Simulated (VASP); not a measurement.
Method: PBEsol GGA, VASP's PBE PAW potentials (set 64) (plane waves; VASP).

Gaps are without spin-orbit coupling.

Order these relaxed crystals by band gap, smallest first: RuSi, P2_13 (198); HfSiO4, I4_1/amd (141); SrBrF, P4/nmm (129); SnO2, P4_2/mnm (136).

RuSi, P2_13 (198) (0.22 eV), SnO2, P4_2/mnm (136) (0.88 eV), SrBrF, P4/nmm (129) (5.03 eV), HfSiO4, I4_1/amd (141) (5.38 eV)
